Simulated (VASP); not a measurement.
# CdSnS2 with vdW-DF: from relaxation to properties

Aim: relax CdSnS2, then compute properties on the relaxed cell. The steps: rough relaxation of the start cell, full relaxation (vdW-DF), density, ELF and potential (vdW-DF), bands along the symmetry lines (vdW-DF), total and projected DOS (vdW-DF), independent-particle dielectric function (vdW-DF) and elastic tensor by finite strains (vdW-DF). The cell is invented: it takes the structure of a Materials Project entry for CdSnTe2 (space group 166 there), with some of its atoms replaced by other elements, volume scaled by an estimate. It may not be a known or stable phase.

Calculated with VASP 6.6.1; vdW-DF; plane waves and PAW (Sn_d, Cd, S); invented cell.

Most raw output is cut from this account.

## (1) The starting structure

Before any relaxation, the start is as follows. Symmetry: R-3m, No. 166, trigonal system. The conventional cell has a = 4.208 Å, b = 4.208 Å, c = 20.010 Å, α = 90.00°, β = 90.00°, γ = 120.00°. Nearest to Sn lie 6 S at 3.00 Å. Nearest to Cd lie 6 S at 2.90 Å. S has 3 Cd at 2.90 Å and 3 Sn at 3.00 Å nearest. It derives from CdSnTe2. it takes the structure of a Materials Project entry for CdSnTe2 (space group 166 there), with some of its atoms replaced by other elements, volume scaled by an estimate. Farther neighbours and most contacts between anions are not listed.

## (2) Rough relaxation of the start cell

The start is only an estimate, so a cheap relaxation brings it near a minimum before any careful run. The first vdW-DF uses revPBE exchange and tends to overestimate distances. LUSE_VDW switches on a nonlocal correlation term for dispersion.

INCAR

```
SYSTEM = CdSnS2
PREC = Normal
ENCUT = 400
EDIFF = 1E-05
NELM = 60
ISMEAR = 0
SIGMA = 0.05
LREAL = .FALSE.
ALGO = Fast
GGA = RE
AGGAC = 0
LUSE_VDW = .TRUE.
LASPH = .TRUE.
NBANDS = 25
LORBIT = 11
LWAVE = .FALSE.
LCHARG = .FALSE.
KPAR = 2
IBRION = 2
NSW = 40
ISIF = 3
EDIFFG = -0.04
```

POSCAR

```
CdSnS2
1.0
    2.1039680000      1.2147260000      6.6700650000
   -2.1039680000      1.2147260000      6.6700650000
    0.0000000000     -2.4294530000      6.6700650000
Sn Cd S
1 1 2
Direct
    0.5000000000      0.5000000000      0.5000000000
    0.0000000000      0.0000000000      0.0000000000
    0.7455980000      0.7455980000      0.7455980000
    0.2544020000      0.2544020000      0.2544020000
```

KPOINTS

```
Automatic mesh
0
Gamma
5 5 5
0 0 0
```

Potentials, in the order of the species: Sn_d, Cd and S (PBE family, release 64).

Run with:

```bash
> mpirun -np 2 vasp_std
```

The job ended after 6.6 min (2 MPI ranks of Intel Xeon 6975P-C (Granite Rapids), shared host; peak memory 0.97 GiB; 12 min of CPU time).

The gap is read on the k-mesh alone, so it is an upper bound where the band edges lie off the mesh. This relaxation is a rough one on cheap settings, only to bring the start near its minimum. The PAW data sets were made with PBE, which is usual practice but a small mismatch for other functionals. The run keeps the 12 symmetry operations of its start, so it cannot find a distortion of lower symmetry.

Relaxation path:

```
step  energy less that of the first step (eV)  largest force (eV/Å)  pressure (GPa)  volume (Å³)
   1                                   0.0000                0.1545           -2.67       102.28
   2                                  -0.0494                0.1356            0.52        96.09
   3                                  -0.0503                0.1393            0.20        96.80
   4                                  -0.0503                0.1400           -0.02        96.97
   5                                  -0.0526                0.0989           -0.02        97.01
   6                                  -0.0549                0.0087           -0.05        97.12
```

```
conventional cell, symmetrised  before   after  change
                         a (Å)   4.208   4.109  -2.3 %
                         b (Å)   4.208   4.109  -2.3 %
                         c (Å)  20.010  19.922  -0.4 %
              volume (Å³/atom)   25.57   24.28  -5.0 %
```

The atoms that moved most (Å, as changes of fractional coordinates times the final cell):

```
atom     dx     dy      dz  length
  S3  0.000  0.000  -0.028   0.028
  S4  0.000  0.000   0.028   0.028
```

Final coordinates:

```xyz
4
Lattice="2.0547 1.1863 6.6407 -2.0547 1.1863 6.6407 0.0000 -2.3726 6.6407" Properties=species:S:1:pos:R:3 pbc="T T T"
Sn    0.0000    0.0000    9.9611
Cd    0.0000    0.0000    0.0000
S     0.0000    0.0000   14.8258
S     0.0000    0.0000    5.0964
```

Numbers from this step:

- electrons: 38
- bands: 25
- irreducible k-points: 19
- symmetry operations: 12
- free energy (TOTEN): -3.612 eV
- Fermi energy: 4.541 eV
- pressure: -0.05197 GPa
- metallic: no
- valence top at k: -0.2, 0.2, 0
- conduction bottom at k: 0.4, 0, 0
- least direct gap at k: 0.4, 0.4, 0.4
- SCF cycles over all ionic steps: 44
- gap on the k-mesh: 0.9381 eV
- least direct gap on the k-mesh: 1.155 eV

It ends with a largest force of 0.009 eV/Å and a pressure of -0.05 GPa.

## (3) Full relaxation (vdW-DF)

Properties are meant for the cell that this level of theory prefers, so cell and atoms are relaxed first (ISIF = 3) until forces and stress are small; EDIFFG sets the threshold.

INCAR

```
SYSTEM = CdSnS2
PREC = Accurate
ENCUT = 400
EDIFF = 1E-06
NELM = 100
ISMEAR = 0
SIGMA = 0.05
LREAL = .FALSE.
ALGO = Normal
GGA = RE
AGGAC = 0
LUSE_VDW = .TRUE.
LASPH = .TRUE.
NBANDS = 25
LORBIT = 11
LWAVE = .FALSE.
LCHARG = .FALSE.
KPAR = 2
IBRION = 2
NSW = 60
ISIF = 3
EDIFFG = -0.01
```

POSCAR

```
CdSnS2
1.0
    2.0547406862      1.1863046174      6.6407399851
   -2.0547406862      1.1863046174      6.6407399851
    0.0000000000     -2.3726102070      6.6407399843
Sn Cd S
1 1 2
Direct
    0.5000000000      0.5000000000      0.5000000000
    0.0000000000      0.0000000000      0.0000000000
    0.7441836019      0.7441836019      0.7441836019
    0.2558163981      0.2558163981      0.2558163981
```

KPOINTS

```
Automatic mesh
0
Gamma
8 8 8
0 0 0
```

Run with:

```bash
> mpirun -np 2 vasp_std
```

Wall time 12 min (2 MPI ranks); peak memory 1.8 GiB.

Step by step:

```
step  energy less that of the first step (eV)  largest force (eV/Å)  pressure (GPa)  volume (Å³)
   1                                   0.0000                0.0325           -0.19        97.12
   2                                  -0.0003                0.0232            0.05        96.73
   3                                  -0.0003                0.0238            0.04        96.74
   4                                  -0.0003                0.0145            0.02        96.77
   5                                  -0.0004                0.0014            0.00        96.80
```

```
conventional cell, symmetrised  before   after  change
                         a (Å)   4.109   4.102  -0.2 %
                         b (Å)   4.109   4.102  -0.2 %
                         c (Å)  19.922  19.927  +0.0 %
              volume (Å³/atom)   24.28   24.20  -0.3 %
```

Final coordinates:

```cif
data_structure
_symmetry_space_group_name_H-M 'P 1'
_symmetry_Int_Tables_number 1
_cell_length_a 7.0520
_cell_length_b 7.0520
_cell_length_c 7.0520
_cell_angle_alpha 33.817
_cell_angle_beta 33.817
_cell_angle_gamma 33.817
_cell_volume 96.80
loop_
_atom_site_label
_atom_site_type_symbol
_atom_site_fract_x
_atom_site_fract_y
_atom_site_fract_z
_atom_site_occupancy
Sn1 Sn 0.50000 0.50000 0.50000 1
Cd2 Cd 0.00000 0.00000 0.00000 1
S3 S 0.74444 0.74444 0.74444 1
S4 S 0.25556 0.25556 0.25556 1
```

This step gave:

| Property | Result |
| --- | --- |
| irreducible k-points | 65 |
| free energy (TOTEN) | -3.630 eV |
| Fermi energy | 4.580 eV |
| pressure | 0.002414 GPa |
| valence top at k | 0.5, 0.375, 0.375 |
| conduction bottom at k | 0.5, 0, 0 |
| least direct gap at k | 0.5, 0.5, 0.5 |
| SCF cycles over all ionic steps | 35 |
| gap on the k-mesh | 0.6003 eV |
| least direct gap on the k-mesh | 0.8575 eV |

It ends with a largest force of 0.001 eV/Å and a pressure of 0.00 GPa.

## (4) Density, ELF and potential (vdW-DF)

A single point on the relaxed cell gives a clean self-consistent state, with density, ELF and potential written out.

INCAR: that of step 3 with these lines changed.

```diff
@@ -16,7 +16,5 @@
 LWAVE = .FALSE.
-LCHARG = .FALSE.
-KPAR = 2
-IBRION = 2
-NSW = 60
-ISIF = 3
-EDIFFG = -0.01
+LCHARG = .TRUE.
+ISIF = 2
+LELF = .TRUE.
+LVHAR = .TRUE.
```

POSCAR

```
CdSnS2
1.0
    2.0510661451      1.1841831214      6.6424441144
   -2.0510661451      1.1841831214      6.6424441144
    0.0000000000     -2.3683672135      6.6424441137
Sn Cd S
1 1 2
Direct
    0.5000000000      0.5000000000      0.5000000000
    0.0000000000      0.0000000000      0.0000000000
    0.7444356324      0.7444356324      0.7444356324
    0.2555643676      0.2555643676      0.2555643676
```

KPOINTS is that of step 3.

Run with:

```bash
> mpirun -np 2 vasp_std
```

Run time: 2.6 min. Hardware: 2 MPI ranks; peak memory 1.1 GiB.

Numbers from this step:

```yaml
scf_cycles: 14
bands: 26
free_energy_toten: -3.629 eV
fermi_energy: 4.665 eV
pressure: 5.08e-4 GPa
gap_on_the_k_mesh: 0.6002 eV
least_direct_gap_on_the_k_mesh: 0.8573 eV
```

Valence electrons inside each PAW sphere by angular momentum. Sphere charges, by row:

```
atom  s (e)  p (e)  d (e)  tot (e)
 Sn1  1.434  0.576  9.986       12
 Cd2  0.384  0.206   9.58    10.17
  S3  1.361  2.352      0    3.714
  S4  1.361  2.352      0    3.714
```

Valence density in the ac plane of the conventional cell at fractional y = 0.000, with atoms of Sn and Cd and S within 0.2 Å of it. It is the smooth field of the valence electrons, not physical close to the nuclei.

Values in units of 1e0 e/Å³, 24 rows by 14 columns, each cell a mean:
```
4.6 3.1 1.3 0.4 0.2 0.1 0.1 0.1 0.1 0.1 0.2 0.7 2.1 4.0
0.2 0.2 0.1 0.1 0.1 0.2 0.2 0.2 0.2 0.2 0.1 0.1 0.1 0.2
0.0 0.0 0.0 0.1 0.1 0.2 0.2 0.2 0.2 0.1 0.1 0.1 0.0 0.0
0.0 0.0 0.0 0.1 0.1 0.2 0.2 0.2 0.2 0.1 0.1 0.1 0.0 0.0
0.3 0.3 0.2 0.1 0.1 0.1 0.2 0.2 0.2 0.1 0.1 0.2 0.2 0.3
0.7 0.9 0.8 0.5 0.2 0.1 0.1 0.1 0.1 0.1 0.3 0.6 0.9 0.8
0.6 0.9 0.9 0.5 0.2 0.1 0.1 0.1 0.1 0.2 0.3 0.7 1.0 0.8
0.3 0.3 0.2 0.1 0.1 0.1 0.2 0.2 0.1 0.1 0.1 0.2 0.2 0.3
0.0 0.0 0.0 0.1 0.1 0.2 0.2 0.2 0.2 0.1 0.1 0.1 0.0 0.0
0.0 0.0 0.1 0.1 0.1 0.2 0.3 0.3 0.2 0.2 0.1 0.1 0.0 0.0
0.4 0.3 0.2 0.1 0.1 0.2 0.2 0.2 0.2 0.1 0.1 0.2 0.3 0.4
7.8 5.2 2.0 0.5 0.2 0.1 0.1 0.1 0.1 0.1 0.3 1.0 3.3 6.7
5.6 3.7 1.5 0.4 0.2 0.1 0.1 0.1 0.1 0.1 0.3 0.7 2.4 4.8
0.2 0.2 0.1 0.1 0.1 0.2 0.2 0.2 0.2 0.2 0.1 0.1 0.2 0.2
0.0 0.0 0.0 0.1 0.1 0.2 0.3 0.3 0.2 0.2 0.1 0.1 0.0 0.0
0.0 0.0 0.1 0.1 0.1 0.2 0.2 0.2 0.2 0.1 0.1 0.1 0.0 0.0
0.5 0.4 0.3 0.2 0.1 0.1 0.1 0.1 0.1 0.1 0.2 0.2 0.4 0.5
0.5 0.9 1.0 0.5 0.2 0.1 0.1 0.1 0.1 0.2 0.4 0.7 1.0 0.7
0.8 0.9 0.7 0.4 0.2 0.1 0.1 0.1 0.1 0.1 0.3 0.5 0.8 0.9
0.2 0.2 0.1 0.1 0.1 0.2 0.2 0.2 0.2 0.1 0.1 0.1 0.1 0.2
0.0 0.0 0.0 0.1 0.1 0.2 0.2 0.2 0.2 0.1 0.1 0.1 0.0 0.0
0.0 0.0 0.0 0.1 0.1 0.2 0.2 0.3 0.2 0.2 0.1 0.1 0.0 0.0
0.4 0.3 0.2 0.1 0.1 0.2 0.2 0.2 0.2 0.2 0.1 0.2 0.2 0.4
6.4 4.3 1.8 0.5 0.2 0.1 0.1 0.1 0.1 0.1 0.3 0.9 2.8 5.5
```
Columns run along a (4.1 Å), rows up along c (19.9 Å), edges of the conventional cell, whose origin can differ from the input's. Atoms in or near the plane, at fractional coordinates: Sn at (0.00, 0.50), Cd at (0.00, 0.00), S at (0.00, 0.74), S at (0.00, 0.26).

Electrostatic potential energy in the ac plane of the conventional cell at fractional y = 0.000, with atoms of Sn and Cd and S within 0.2 Å of it. With pseudopotentials it is smooth inside the atoms' cores, unlike the true potential.

Values in eV, 24 rows by 14 columns, each cell a mean:
```
-13 -13 -10  -6  -1   2   3   3   3   1  -3  -8 -12 -13
 -2  -1   0   2   2   2   1   1   1   2   2   1   0  -2
  3   3   3   3   2   1   0   0   1   2   2   3   3   3
  3   3   2   1   0  -2  -2  -3  -2  -1   1   2   3   3
  0   1   1   1   0  -1  -2  -2  -2   0   1   1   1   0
-58 -49 -22  -3   1   2   2   2   2   2   0  -9 -36 -55
-62 -53 -25  -4   1   2   2   2   2   2   0 -10 -40 -59
 -1   0   1   2   1   0  -2  -2  -1   0   2   2   1  -1
  3   3   3   3   1   0  -1  -1   0   1   2   3   3   3
  3   3   3   3   2   2   1   0   1   2   3   3   3   3
-12  -9  -3   0   1   2   2   2   2   2   1  -1  -6 -11
-71 -67 -47 -17  -3   1   2   3   2  -1  -7 -30 -59 -69
-63 -58 -37 -12  -2   1   2   3   2   0  -5 -22 -49 -61
 -4  -3  -1   1   2   2   2   2   2   2   1   0  -1  -4
  3   3   3   3   2   2   1   0   1   2   3   3   3   3
  3   3   3   2   1   0  -2  -2  -1   0   2   3   3   3
 -8  -5   0   1   1   0  -1  -1   0   1   2   1  -2  -7
-70 -64 -32  -5   1   2   2   2   3   2  -1 -14 -50 -68
-44 -35 -14  -2   1   2   1   1   2   2   0  -6 -24 -41
  2   2   2   1   0  -2  -3  -3  -2  -1   1   2   2   2
  3   3   2   2   0  -1  -2  -2  -2   0   1   2   3   3
  3   3   3   3   2   1   1   0   1   2   3   3   3   3
 -5  -4  -1   1   2   2   2   1   2   2   1   0  -3  -4
-14 -13 -12  -7  -1   2   3   3   3   1  -4 -10 -13 -14
```
Columns run along a (4.1 Å; values clipped at the 3rd and 97th percentile), rows up along c (19.9 Å), edges of the conventional cell, whose origin can differ from the input's. Atoms in or near the plane, at fractional coordinates: Sn at (0.00, 0.50), Cd at (0.00, 0.00), S at (0.00, 0.74), S at (0.00, 0.26).

ELF in the ac plane of the conventional cell at fractional y = 0.000, with atoms of Sn and Cd and S within 0.2 Å of it. It is the smooth field of the valence electrons, not physical close to the nuclei.

Values, 24 rows by 14 columns, each cell a mean:
```
0.10 0.14 0.21 0.19 0.15 0.19 0.25 0.27 0.22 0.17 0.16 0.21 0.18 0.11
0.14 0.13 0.13 0.19 0.36 0.56 0.65 0.67 0.62 0.48 0.27 0.15 0.12 0.14
0.02 0.03 0.07 0.15 0.28 0.39 0.46 0.48 0.43 0.34 0.22 0.11 0.05 0.03
0.07 0.06 0.07 0.12 0.20 0.27 0.30 0.30 0.29 0.24 0.16 0.09 0.06 0.06
0.61 0.56 0.44 0.31 0.24 0.25 0.28 0.29 0.26 0.24 0.26 0.37 0.50 0.59
0.63 0.76 0.83 0.75 0.53 0.25 0.11 0.10 0.15 0.37 0.65 0.81 0.81 0.70
0.61 0.75 0.84 0.78 0.55 0.25 0.10 0.08 0.14 0.38 0.68 0.82 0.82 0.68
0.61 0.57 0.46 0.30 0.17 0.13 0.13 0.14 0.13 0.13 0.21 0.38 0.52 0.60
0.06 0.05 0.06 0.09 0.14 0.18 0.20 0.20 0.19 0.16 0.12 0.07 0.05 0.06
0.05 0.05 0.08 0.19 0.37 0.54 0.63 0.64 0.59 0.47 0.28 0.13 0.06 0.05
0.33 0.31 0.26 0.23 0.28 0.41 0.53 0.56 0.49 0.35 0.25 0.24 0.29 0.32
0.35 0.25 0.38 0.41 0.29 0.18 0.12 0.12 0.14 0.23 0.34 0.43 0.31 0.24
0.31 0.30 0.40 0.38 0.27 0.19 0.17 0.18 0.17 0.22 0.32 0.41 0.35 0.28
0.27 0.24 0.21 0.21 0.32 0.49 0.61 0.64 0.56 0.41 0.26 0.20 0.22 0.26
0.03 0.03 0.07 0.17 0.33 0.47 0.55 0.56 0.52 0.41 0.26 0.12 0.05 0.03
0.12 0.10 0.08 0.09 0.12 0.14 0.16 0.16 0.15 0.13 0.10 0.08 0.09 0.11
0.72 0.69 0.60 0.41 0.22 0.13 0.13 0.13 0.13 0.16 0.30 0.51 0.65 0.71
0.52 0.72 0.84 0.81 0.61 0.27 0.09 0.07 0.15 0.43 0.72 0.84 0.81 0.61
0.73 0.79 0.80 0.69 0.46 0.23 0.14 0.13 0.16 0.32 0.58 0.76 0.81 0.76
0.48 0.42 0.32 0.23 0.22 0.26 0.30 0.32 0.29 0.24 0.22 0.27 0.37 0.46
0.03 0.04 0.05 0.11 0.20 0.26 0.29 0.30 0.28 0.24 0.16 0.08 0.04 0.03
0.04 0.04 0.08 0.18 0.32 0.46 0.53 0.55 0.51 0.40 0.25 0.12 0.06 0.04
0.17 0.16 0.15 0.18 0.32 0.50 0.62 0.63 0.58 0.42 0.24 0.15 0.15 0.17
0.07 0.09 0.20 0.21 0.14 0.14 0.17 0.18 0.15 0.14 0.16 0.23 0.15 0.07
```
Columns run along a (4.1 Å), rows up along c (19.9 Å), edges of the conventional cell, whose origin can differ from the input's. Atoms in or near the plane, at fractional coordinates: Sn at (0.00, 0.50), Cd at (0.00, 0.00), S at (0.00, 0.74), S at (0.00, 0.26).

In this run the pressure is 0.00 GPa, small enough to go on.

## (5) Bands along the symmetry lines (vdW-DF)

Levels along the symmetry lines show where the bands peak and cross; KPOINTS_OPT computes them in the converged potential.

INCAR: that of step 4 with these lines changed.

```diff
@@ -13,8 +13,6 @@
 LASPH = .TRUE.
-NBANDS = 25
+NBANDS = 33
 LORBIT = 11
 LWAVE = .FALSE.
-LCHARG = .TRUE.
-ISIF = 2
-LELF = .TRUE.
-LVHAR = .TRUE.
+LCHARG = .FALSE.
+KPAR = 2
```

POSCAR is that of step 4.

KPOINTS is that of step 4.

KPOINTS_OPT

```
Line mode
16
Line-mode
Reciprocal
  0.00000000   0.00000000   0.00000000 GAMMA
  0.50000000   0.00000000   0.00000000 L

  0.50000000   0.00000000   0.00000000 L
  0.50000000   0.18785471  -0.18785471 B1

  0.81214529   0.50000000   0.18785471 B
  0.50000000   0.50000000   0.50000000 Z

  0.50000000   0.50000000   0.50000000 Z
  0.00000000   0.00000000   0.00000000 GAMMA

  0.00000000   0.00000000   0.00000000 GAMMA
  0.34392736   0.00000000  -0.34392736 X

  0.65607264   0.34392736   0.00000000 Q
  0.50000000   0.50000000   0.00000000 F

  0.50000000   0.50000000   0.00000000 F
  0.65607264   0.65607264   0.18785471 P1

  0.65607264   0.65607264   0.18785471 P1
  0.50000000   0.50000000   0.50000000 Z

  0.50000000   0.00000000   0.00000000 L
  0.81214529   0.34392736   0.34392736 P
```

Run with:

```bash
> mpirun -np 2 vasp_std
```

Wall time 7.5 min (2 MPI ranks); peak memory 1.9 GiB.

Spin-orbit coupling is off here; with elements this heavy it splits and shifts levels by tenths of an eV or more.

Numbers from this step:

```yaml
bands: 33
fermi_energy: 4.625 eV
pressure: 0.001060 GPa
least_gap_on_mesh_and_path: 0.5574 eV
least_direct_gap_on_mesh_and_path: 0.8573 eV
valence_top_at_k: 0.5312, 0.5312, 0.4376
```

Electronic bands along the path, in eV, zero at the valence-band top; v1 is the highest filled band, c1 the lowest empty one:

```
          point     v4     v3     v2     v1    c1    c2    c3    c4
              Γ  -1.80  -1.80  -1.41  -1.41  1.51  2.77  2.77  3.13
0.53 of the way  -2.11  -2.00  -1.97  -0.49  1.33  2.83  3.48  3.81
              L  -3.17  -2.39  -2.32  -1.17  0.56  3.17  3.71  4.54
0.47 of the way  -3.45  -2.89  -2.62  -0.37  1.56  2.70  2.98  4.66
             B1  -3.65  -2.44  -2.42  -0.86  0.98  2.97  3.85  4.06
      jump to B  -3.65  -2.44  -2.42  -0.86  0.98  2.97  3.85  4.06
0.47 of the way  -2.72  -2.15  -2.05  -0.87  1.18  3.06  3.14  4.33
              Z  -1.68  -1.58  -1.58  -0.08  0.77  3.27  3.27  4.32
0.53 of the way  -1.76  -1.47  -1.47  -0.95  1.26  2.96  2.96  3.47
              Γ  -1.80  -1.80  -1.41  -1.41  1.51  2.77  2.77  3.13
0.47 of the way  -2.84  -2.45  -1.39  -0.16  1.55  2.74  3.42  3.58
              X  -3.36  -2.79  -2.24  -0.82  1.28  2.66  3.87  4.05
      jump to Q  -3.36  -2.79  -2.24  -0.82  1.28  2.66  3.87  4.05
0.53 of the way  -2.85  -2.11  -1.97  -1.67  1.74  1.96  3.34  4.17
              F  -3.04  -3.02  -1.41  -1.39  1.38  2.78  2.96  3.29
0.53 of the way  -3.01  -2.78  -1.56  -1.43  1.52  2.50  2.84  3.76
             P1  -2.96  -2.48  -1.86  -1.53  1.73  2.10  2.97  4.22
0.47 of the way  -2.54  -2.50  -1.35  -0.94  1.93  2.58  3.08  3.66
              Z  -1.68  -1.58  -1.58  -0.08  0.77  3.27  3.27  4.32
      jump to L  -3.17  -2.39  -2.32  -1.17  0.56  3.17  3.71  4.54
0.53 of the way  -2.75  -2.53  -1.89  -1.65  1.07  2.64  3.40  4.62
              P  -2.96  -2.48  -1.86  -1.53  1.73  2.10  2.97  4.22
```

Of the projections kept (Sn, Cd, S), the largest for each band there; the rest of the weight can lie on other orbitals:

```
point      v4      v3      v2      v1       c1       c2       c3       c4
    Γ  S 0.90  S 0.90  S 0.89  S 0.89  Sn 0.53  Sn 0.86  Sn 0.86   S 0.46
    L  S 0.62  S 0.90  S 0.72  S 0.60  Cd 0.49   S 0.54  Sn 0.69   S 0.52
   B1  S 0.70  S 0.83  S 0.73  S 0.63  Cd 0.43  Sn 0.52  Sn 0.63   S 0.54
    B  S 0.70  S 0.83  S 0.73  S 0.63  Cd 0.43  Sn 0.52  Sn 0.63   S 0.54
    Z  S 0.94  S 0.83  S 0.83  S 0.71  Sn 0.40  Sn 0.87  Sn 0.87  Cd 0.49
    Γ  S 0.90  S 0.90  S 0.89  S 0.89  Sn 0.53  Sn 0.86  Sn 0.86   S 0.46
```

The path lowers the gap by 0.04 eV against the mesh alone, so a band edge lies off the mesh.

[end of part 1 of 2]

[Lines on the potential files, build, host, timing and source positions are cut from VASP's logs without a mark.]

[Logs are printed without paths, hosts, clocks, repeated set-up lines and the standing remarks that a program may print on its own settings, such as how far it seeks lower states.]

[Hosts, paths, dates, database ids (printed as entryN), source tags and the programs' standing remarks are cut or masked in the printed files.]

[A measured line is paired with the nearest computed mode of its activity, which favours agreement.]

[In band tables of VASP the shares of atoms and orbitals are scaled to a sum of 1 inside the atoms' spheres.]
